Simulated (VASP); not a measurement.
# BAs3 in VASP: notebook

The runs below take BAs3 through single point, with PBE.

All numbers are computed with VASP 6.6.1; they aren't measurements. Logs are shortened: lines on timing, memory, paths and dates and some standing lists are left out, and cuts for length are marked.

## 1. The cell of the first run

The cell holds a disordered packing, 20 atoms: a = 7.116 Å, b = 7.459 Å, c = 7.561 Å, α = 89.01°, β = 91.18°, γ = 88.09°.

## 2. Single point, PBE

Contents of INCAR:

```
ALGO = Normal
EDIFF = 1E-6
ENCUT = 520
GGA = PE
ISIF = 2
ISMEAR = -1
ISYM = 0
LASPH = T
LCHARG = F
LREAL = Auto
LWAVE = F
NBANDS = 61
NELM = 60
PREC = Accurate
SIGMA = 0.05
```

Contents of KPOINTS:

```
Automatic mesh
0
Gamma
  1 1 1
  0.25 0.25 0.25
```

Contents of POSCAR:

```
BAs3
1.0
    7.1150020000      0.1216840000     -0.0762260000
    0.1216840000      7.4579790000      0.0655730000
   -0.0762260000      0.0655730000      7.5605040000
B As
5 15
Direct
   -0.0353095680      0.4482284010      0.9104449666
    0.2118118795      0.5316479821      0.4355206768
    0.0633577453      0.4840148409      0.1050868040
    0.3400332624      0.3813500589      0.5555131124
    0.0980278797      0.6209619204      0.2768306104
    0.6582982413      0.4470378144      0.2115505568
    0.9942822656      0.2945530668      0.4809474913
    0.6456262514      0.9555817484      0.1145288918
    0.7551504985      0.6789149974      0.8760842675
    0.1724310473      0.3353187641      0.7644396289
    0.6305377532      0.3688623140      0.5460212655
    0.9867422216      0.9236746058      0.8684740194
    0.3642953405      0.7175100135      0.0519188261
    0.0191492898      0.9119367817      0.3191476710
    0.3026734374      0.3180021005      0.1094886311
    0.2586023155      0.7942302307      0.6944756806
    0.3619854956      0.0067290834      0.2969635966
    0.8008083580      0.6804394483      0.5058990726
    0.6131279012      0.9159212473      0.6663370039
    0.6887608502      0.2312364400      0.9320651927
```

Potentials or basis: VASP PAW PBE potentials, release 64 (B, As).

Command:

```sh
$ cat potpaw_PBE.64/B/POTCAR potpaw_PBE.64/As/POTCAR > POTCAR
$ mpirun -np 1 vasp_std > vasp.out
```

OUTCAR:

```text
EDIFF = 1E-6
   ENCUT = 520
   GGA = PE
   ISIF = 2
   ISMEAR = -1
   ISYM = 0
   LASPH = T
   LREAL = Auto
   NELM = 60
   PREC = Accurate

 ion  position               nearest neighbor table
   1  0.965  0.448  0.910-   3 1.65  10 2.03   9 2.25
   2  0.212  0.532  0.436-   5 1.56   4 1.67   7 2.41
   3  0.063  0.484  0.105-   1 1.65   5 1.69  15 2.07
   4  0.340  0.381  0.556-   2 1.67  10 2.03  11 2.07
   5  0.098  0.621  0.277-   2 1.56   3 1.69  14 2.25
   6  0.658  0.447  0.212-  11 2.60  20 2.69  15 2.83
   7  0.994  0.295  0.481-   2 2.41  10 2.50  11 2.69
   8  0.646  0.956  0.115-  20 2.49  17 2.49  13 2.76   9 2.86
   9  0.755  0.679  0.876-   1 2.25  12 2.50  19 2.53  18 2.82   8 2.86
  10  0.172  0.335  0.764-   4 2.03   1 2.03   7 2.50  15 2.75
  11  0.631  0.369  0.546-   4 2.07   6 2.60  18 2.67   7 2.69
  12  0.987  0.924  0.868-   9 2.50  16 2.54
  13  0.364  0.718  0.052-   8 2.76  16 2.83  17 2.87
  14  0.019  0.912  0.319-   5 2.25  17 2.57  18 2.75
  15  0.303  0.318  0.109-   3 2.07  17 2.72  10 2.75   6 2.83
  16  0.259  0.794  0.694-  12 2.54  19 2.72  13 2.83
  17  0.362  0.007  0.297-   8 2.49  14 2.57  15 2.72  13 2.87
  18  0.801  0.680  0.506-  19 2.51  11 2.67  14 2.75   9 2.82
  19  0.613  0.916  0.666-  18 2.51   9 2.53  16 2.72
  20  0.689  0.231  0.932-   8 2.49   6 2.69

IMPORTANT INFORMATION: All symmetrisations will be switched off!
NOSYMM: (Re-)initialisation of all symmetry stuff for point group C_1.

----------------------------------------------------------------------------------------

                                     Primitive cell

  volume of cell :     401.0000

  direct lattice vectors                    reciprocal lattice vectors
     7.115002000  0.121684000 -0.076226000     0.140602950 -0.002306710  0.001437584
     0.121684000  7.457979000  0.065573000    -0.002306710  0.134132652 -0.001186602
    -0.076226000  0.065573000  7.560504000     0.001437584 -0.001186602  0.132291100

  length of vectors
     7.116450721  7.459259855  7.561172591     0.140629219  0.134157732  0.132304232

  position of ions in fractional coordinates (direct lattice)
     0.964690432  0.448228401  0.910444967
     0.211811879  0.531647982  0.435520677
     0.063357745  0.484014841  0.105086804
     0.340033262  0.381350059  0.555513112
     0.098027880  0.620961920  0.276830610
     0.658298241  0.447037814  0.211550557
[... 12 lines left out ...]
     0.613127901  0.915921247  0.666337004
     0.688760850  0.231236440  0.932065193

  ion indices of the primitive-cell ions
   primitive index   ion index
                 1           1
                 2           2
                 3           3
                 4           4
                 5           5
                 6           6
[... 12 lines left out ...]
                19          19
                20          20

----------------------------------------------------------------------------------------

 KPOINTS: Automatic mesh

Automatic generation of k-mesh.
 Grid dimensions read from file:
 generate k-points for:    1    1    1

 Generating k-lattice:

  Cartesian coordinates                     Fractional coordinates (reciprocal lattice)
     0.140602950 -0.002306710  0.001437584     1.000000000 -0.000000000  0.000000000
    -0.002306710  0.134132652 -0.001186602    -0.000000000  1.000000000 -0.000000000
     0.001437584 -0.001186602  0.132291100     0.000000000  0.000000000  1.000000000

  Length of vectors
     0.140629219  0.134157732  0.132304232

  Shift w.r.t. Gamma in fractional coordinates (k-lattice)
     0.250000000  0.250000000  0.250000000

 Subroutine IBZKPT returns following result:
 ===========================================

 Found      1 irreducible k-points:

 Following reciprocal coordinates:
            Coordinates               Weight
  0.250000  0.250000  0.250000      2.000000
   k-points           NKPTS =      1   k-points in BZ     NKDIM =      1   number of bands    NBANDS=     61
   number of dos      NEDOS =    301   number of ions     NIONS =     20
   total plane-waves  NPLWV = 169344
   dimension x,y,z NGX =    54 NGY =   56 NGZ =   56
   dimension x,y,z NGXF=   108 NGYF=  112 NGZF=  112
   ions per type =               5  15
   NGX,Y,Z   is equivalent  to a cutoff of  12.61, 12.48, 12.31 a.u.
   NGXF,Y,Z  is equivalent  to a cutoff of  25.23, 24.96, 24.63 a.u.
 SYSTEM =  unknown system
   PREC   = accura    normal or accurate (medium, high low for compatibility)
   ISTART =      0    job   : 0-new  1-cont  2-samecut
   ICHARG =      2    charge: 1-file 2-atom 10-const
   ISPIN  =      1    spin polarized calculation?
   LNONCOLLINEAR =      F non collinear calculations
   LSORBIT =      F    spin-orbit coupling
   LASPH  =      T    aspherical Exc in radial PAW
   ENCUT  =  520.0 eV  38.22 Ry    6.18 a.u.  13.23 13.87 14.06*2*pi/ulx,y,z
   NELM   =     60;   NELMIN=  2; NELMDL= -5     # of ELM steps
   EDIFF  = 0.1E-05   stopping-criterion for ELM
   LREAL  =      T    real-space projection
   EDIFFG = 0.1E-04   stopping-criterion for IOM
   NSW    =      0    number of steps for IOM
   IBRION =     -1    ionic relax: 0-MD 1-quasi-New 2-CG
   NFREE  =      0    steps in history (QN), initial steepest desc. (CG)
   ISIF   =      2    stress and relaxation
   ISYM   =      0    0-nonsym 1-usesym 2-fastsym
   POTIM  = 0.5000    time-step for ionic-motion
   TEBEG  =    0.0;   TEEND  =   0.0 temperature during run
   PSTRESS=    0.0 pullay stress
   NELECT =      90.0000    total number of electrons
   NUPDOWN=      -1.0000    fix difference up-down
   EMIN   =  10.00;   EMAX   =-10.00  energy-range for DOS
   EFERMI =   0.00;   METHOD = LEGACY
   ISMEAR =    -1;   SIGMA  =   0.05  broadening in eV -4-tet -1-fermi 0-gaus
   EFERMI_NEDOS =   21; number of points for ismear=-14 and -15
   IALGO  =     38    algorithm
   IMIX   =      4    mixing-type and parameters
     AMIX     =   0.40;   BMIX     =  1.00
     AMIX_MAG =   1.60;   BMIX_MAG =  1.00
  volume/ion in A,a.u.               =      20.05       135.30
  Fermi-wavevector in a.u.,A,eV,Ry     =   0.994888  1.880066 13.467077  0.989802
  Thomas-Fermi vector in A             =   2.126870
   LORBIT       =      0    0 simple, 1 ext, 2 COOP (PROOUT), +10 PAW based schemes
   GGA     = PE    functional components
   LHFCALC =     F    Hartree Fock is set to
   AEXX    =    0.0000 exact exchange contribution
   IVDW    =     0    specifies the selected vdW correction
   LEPSILON=     F    determine dielectric tensor
   LRPA    =     F    only Hartree local field effects (RPA)
 non-spin polarized calculation
  energy-cutoff  :      520.00
  volume of cell :      401.00
 maximum number of plane-waves:     10782
 NGX is ok and might be reduce to    54
   NGX = 27   NGY = 27   NGZ = 29

 number of electron      90.0000000 magnetization

 Free energy of the ion-electron system (eV)
  ---------------------------------------------------
  ext. energy  EPLUGINS =         0.00000000
  ---------------------------------------------------
  free energy    TOTEN  =       -91.91040364 eV

  energy without entropy =      -91.81692314  energy(sigma->0) =      -91.86366339

 E-fermi :   4.0624     XC(G=0):  -9.6801

 val. band max:        3.9847207936   @ k =   0.2500   0.2500   0.2500
 cond. band min:       4.1400505688   @ k =   0.2500   0.2500   0.2500
 fundamental gap:      0.1553297753
 Fermi energy:         4.0624307880

 k-point     1 :       0.2500    0.2500    0.2500
  band No.  band energies     occupation
      1      -9.8691      2.00000
      2      -9.1275      2.00000
      3      -8.8954      2.00000
      4      -8.2642      2.00000
      5      -7.8898      2.00000
      6      -7.6002      2.00000
[... 49 lines left out ...]
     56       6.2585      0.00000
     57       6.7021      0.00000
 [bands above 57 left out]

------------------------ aborting loop because EDIFF is reached ----------------------------------------

  FORCE on cell =-STRESS in cart. coord.  units (eV):
  Direction    XX          YY          ZZ          XY          YZ          ZX
  --------------------------------------------------------------------------------------
  -------------------------------------------------------------------------------------
  Total       -4.9260167     -7.8154291      2.9270084     -1.9144854      2.2703655     -3.5718665
  in kB      -19.6816775    -31.2261945     11.6947300     -7.6492402      9.0711427    -14.2712314
  external PRESSURE =     -13.0710473 kB  Pullay stress =       0.0000000 kB

 VOLUME and BASIS-vectors are now :
 -----------------------------------------------------------------------------
  energy-cutoff  :      520.00
  volume of cell :      401.00
      direct lattice vectors                 reciprocal lattice vectors
     7.115002000  0.121684000 -0.076226000     0.140602950 -0.002306710  0.001437584
     0.121684000  7.457979000  0.065573000    -0.002306710  0.134132652 -0.001186602
    -0.076226000  0.065573000  7.560504000     0.001437584 -0.001186602  0.132291100

 POSITION                                       TOTAL-FORCE (eV/Angst)
 -----------------------------------------------------------------------------------
      6.84892      3.51997      6.83928        -0.141593     -0.151220      0.302534
      1.53854      4.01935      3.31147         0.827286     -1.526640      1.775717
      0.50168      3.62437      0.82142        -0.189184      0.836536      0.579078
      2.42340      2.92190      4.19905        -0.738448      1.115074      0.014438
      0.75193      4.66120      2.12623        -0.416102      1.164457     -1.735202
      4.72207      3.42797      1.57856        -0.842930     -0.227507      0.259361
[... 12 lines left out ...]
      4.42307      6.94922      5.05117        -0.893966      0.695970     -0.210625
      4.85763      1.86949      7.00954         0.689998      0.484886     -0.247702
 -----------------------------------------------------------------------------------
    total drift:                               -0.003797     -0.001480     -0.000732

  FREE ENERGIE OF THE ION-ELECTRON SYSTEM (eV)
  ---------------------------------------------------
  free  energy   TOTEN  =       -91.9104036368 eV

  energy  without entropy=      -91.8169231382  energy(sigma->0) =      -91.86366339
```

It took 2.5 min on 1 thread of Intel Xeon 8259CL, shared host; peak memory 0.38 GiB.

What came out:

```yaml
Free_energy: -91.9104 eV
Pressure: -1.3 GPa
Largest_force: 2.484 eV/Å
```

Forces on the atoms (eV/Å):
```
B   -0.142 -0.151  0.303
B    0.827 -1.527  1.776
B   -0.189  0.837  0.579
B   -0.738  1.115  0.014
B   -0.416  1.164 -1.735
As  -0.843 -0.228  0.259
As   0.422 -0.008 -0.369
As   0.310 -0.484  0.186
As   0.906 -0.642  0.254
As   0.048 -0.579  0.204
As  -0.556 -0.431 -0.521
As   0.789  0.343 -0.209
As  -0.345  0.252 -0.086
As  -0.232 -0.763 -0.614
As   1.028 -0.304 -0.118
As   0.138 -0.313  0.415
As  -0.362  0.600  0.402
As  -0.440 -0.063 -0.282
As  -0.894  0.696 -0.211
As   0.690  0.485 -0.248
```

Stress tensor (GPa, compression positive):
```
-1.97 -0.76 -1.43
-0.76 -3.12  0.91
-1.43  0.91  1.17
```

Caveat: the k points lie up to 0.88 Å⁻¹ apart; the atoms stand as in a frame of molecular dynamics.

## 3. Single point, PBE

Contents of INCAR:

```
PREC = Accurate ; ENCUT = 520
EDIFF = 1E-6 ; ISMEAR = -1
SIGMA = 0.3447 ; LREAL = Auto
LASPH = True ; NELM = 80
ALGO = Normal ; ISIF = 2
LWAVE = False ; LCHARG = False
GGA = PE ; NBANDS = 61
```

Contents of KPOINTS:

```
regular mesh
0
Gamma
  3 3 3
```

Contents of POSCAR:

```
BAs3
1.0
    7.1150020000      0.1216840000     -0.0762260000
    0.1216840000      7.4579790000      0.0655730000
   -0.0762260000      0.0655730000      7.5605040000
B As
5 15
Direct
    0.9948240592      0.4969208170      0.8949711043
    0.2472435241      0.5522860995      0.4632539148
    0.9342050022      0.5128339926      0.1286574118
    0.3392461949      0.3778426342      0.5347746491
    0.0584442740      0.6015576453      0.3090485563
    0.6636666210      0.4267896729      0.1934403075
    0.9825792133      0.3332907286      0.4516923775
    0.6051319091      0.9565991037      0.1322484235
    0.7394702496      0.6496658007      0.9284601108
    0.0949221469      0.2908418209      0.7251546931
    0.5887889415      0.3666397708      0.5713812062
    0.1794033871      0.0207174344      0.8763319853
    0.3804691519      0.7480468452      0.0339892859
    0.9743731887      0.8623570995      0.3022278686
    0.2930319853      0.3517102598      0.2142116027
    0.1914505346      0.7641826358      0.5751877086
    0.3253327267      0.9840760429      0.3012690044
    0.8313630659      0.6677497355      0.5405552104
    0.6610648391      0.8827723917      0.7167086993
    0.6141116342      0.2116864211      0.9038064387
```

Potentials or basis: VASP PAW PBE potentials, release 64 (B, As).

Command:

```sh
$ cat potpaw_PBE.64/B/POTCAR potpaw_PBE.64/As/POTCAR > POTCAR
$ mpirun -np 1 vasp_std > vasp.out
```

It took 17 min on 1 thread of Intel Xeon 8259CL, shared host; peak memory 0.52 GiB.

It converged, with:

```yaml
Free_energy: -89.5577 eV
Pressure: 6.2 GPa
Largest_force: 4.494 eV/Å
Band_gap_on_the_k_mesh: zero (filled and empty bands overlap)
```

Forces on the atoms (eV/Å):
```
B   -0.734 -0.549  1.407
B   -1.423 -0.855 -3.254
B    1.829 -0.044 -0.976
B   -2.726 -1.819  0.105
B    0.265 -1.546 -1.210
As   0.053 -0.496 -0.221
As  -1.171 -0.242 -3.414
As   1.398  0.415  0.109
As   0.751 -0.630 -0.366
As   1.325  1.147  3.084
As   3.936 -0.808  1.134
As   0.142 -1.005  0.454
As  -0.800 -0.329  0.159
As  -0.422  1.153 -0.033
As  -0.523 -0.073  0.514
As  -0.555  3.828  2.287
As  -0.342  0.307  0.348
As  -0.345  0.138  0.290
As  -0.666  1.338 -0.480
As   0.007  0.072  0.065
```

Stress tensor (GPa, compression positive):
```
 6.76 -2.37  1.66
-2.37  7.23 -1.99
 1.66 -1.99  4.72
```

Levels at points of the mesh, in eV from the Fermi level:
```
           k point  band 42  band 43  band 44  band 45  band 46  band 47  band 48  band 49
(0.00, 0.00, 0.00)    -0.55    -0.35    -0.20    -0.01     0.11     0.19     0.43     0.55
```

Caveat: the atoms stand as in a frame of molecular dynamics; so wide a smearing shifts energies and pressures.

## 4. Single point, PBE

Contents of INCAR:

```
PREC = Accurate ; ENCUT = 520
EDIFF = 1E-6 ; ISMEAR = -1
SIGMA = 0.2482 ; LREAL = Auto
LASPH = T ; NELM = 80
ALGO = Normal ; ISIF = 2
LWAVE = F ; LCHARG = T
GGA = PE ; LELF = T
LVHAR = T ; NBANDS = 61
```

Contents of KPOINTS:

```
Automatic mesh
0
Gamma
  3 3 3
```

Contents of POSCAR:

```
BAs3
1.0
    7.1150020000      0.1216840000     -0.0762260000
    0.1216840000      7.4579790000      0.0655730000
   -0.0762260000      0.0655730000      7.5605040000
B As
5 15
Direct
    0.9121049813      0.3698230173      0.9242270823
    0.1373102386      0.5368179905      0.5052187974
    0.0077428450      0.4907470850      0.0829838321
    0.3979113488      0.4705462132      0.4018655194
    0.0286368455      0.6131965199      0.2495595201
    0.6852657417      0.4318117850      0.1931039896
    0.9452821946      0.3232335154      0.4099940295
    0.6896565876      0.9130030142      0.1857375883
    0.7560653753      0.6795197611      0.8492629585
    0.1475405434      0.2869064090      0.7835443155
    0.6016968986      0.3801638725      0.6007351362
    0.0309040692      0.9197352846      0.8648395338
    0.3853046489      0.7404123120      0.0250023591
    0.9599184751      0.8985642664      0.3553660664
    0.3002869774      0.3815523407      0.1740268168
    0.2100002836      0.7647470033      0.6487198086
    0.3225367052      0.0010960470      0.2143567962
    0.8127417818      0.6718530262      0.5217201716
    0.6262892173      0.9622424413      0.6428084451
    0.7321193538      0.1955256227      0.9499688382
```

Command:

```sh
$ cat potpaw_PBE.64/B/POTCAR potpaw_PBE.64/As/POTCAR > POTCAR
$ mpirun -np 1 vasp_std > vasp.out
```

It took 15 min on 1 thread of Intel Xeon 8259CL, shared host; peak memory 0.52 GiB.

The run converged. Its results:

| Quantity | Value |
| --- | --- |
| Free energy | -89.4846 eV |
| Pressure | 0.8 GPa |
| Largest force | 3.658 eV/Å |
| Band gap on the k mesh | zero (bands 45 and 46 overlap by 0.03 eV) |

Forces in eV/Å, atoms in the order of the input:
```
B    3.077  1.972 -0.147
B    1.080 -0.191 -1.346
B   -0.203 -0.629 -0.319
B   -0.758 -0.385  1.851
B    0.655  0.968  1.924
As  -0.487  0.565 -0.103
As   0.491 -0.378  0.910
As  -2.320  0.624 -1.534
As   0.021  0.284  0.304
As  -0.316  0.139 -0.601
As  -0.668  0.081 -0.981
As  -0.502  0.357  0.515
As  -0.453  0.044 -0.257
As   3.134  0.307  0.008
As  -0.327 -0.464 -1.150
As   1.100 -0.314 -0.778
As   0.439 -0.177  0.130
As  -1.390 -0.571  1.092
As  -0.137 -0.138  0.295
As  -2.438 -2.095  0.187
```

Stress tensor (GPa, compression positive):
```
 1.06  1.27 -0.59
 1.27 -0.40  0.20
-0.59  0.20  1.69
```

Levels at points of the mesh, in eV from the Fermi level:
```
           k point  band 42  band 43  band 44  band 45  band 46  band 47  band 48  band 49
(0.00, 0.00, 0.00)    -0.78    -0.65    -0.23    -0.16     0.10     0.18     0.38     0.48
```

Caveat: the atoms stand as in a frame of molecular dynamics.

## 5. Overview

| cell | k mesh | smearing | gap on the mesh (eV) | pressure (GPa) | largest force (eV/Å) |
| --- | --- | --- | --- | --- | --- |
| as given, atomic positions A | 1 × 1 × 1, shifted | fermi-dirac 0.05 eV | - | -1.3 | 2.48 |
| as given, atomic positions B | 3 × 3 × 3 | fermi-dirac 0.3447 eV | none | 6.2 | 4.49 |
| as given, atomic positions C | 3 × 3 × 3 | fermi-dirac 0.2482 eV | none | 0.8 | 3.66 |

Alike in all rows: task single point; level PBE; potentials or basis VASP PAW PBE potentials, release 64 (B, As); no spin polarisation; cutoff (eV) 520.

Caveats: some runs use coarse meshes; the atoms stand as in a frame of molecular dynamics; so wide a smearing shifts energies and pressures (at least some runs).

Total energies depend on the potentials used, so only differences within one code and one set of settings carry meaning.
